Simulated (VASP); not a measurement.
Consider the following.

```xyz
4
Lattice="3.7480 0.0000 0.0000 -1.8740 3.2458 0.0000 0.0000 0.0000 19.4619" Properties=species:S:1:pos:R:3 pbc="T T T"
Ga     1.8740     1.0819     8.5167
Ga     1.8740     1.0819    10.9453
Se     0.0000     2.1639     7.3462
Se     0.0000     2.1639    12.1157
```

Method: PBEsol GGA, VASP's PBE PAW potentials (set 64) (plane waves; VASP 6.6.1). Settings: 400 eV cut-off, 8×8×1 Γ-centred mesh, tetrahedra with Blöchl corrections, potentials Ga_d Se.

The cell holds a wide vacuum, so values per volume refer to the whole cell.

Estimate the energy per atom (σ→0).

```yaml
energy per atom (σ→0): -4.149 eV/atom
```

The cell is a sheet with vacuum, built from a generated structure.
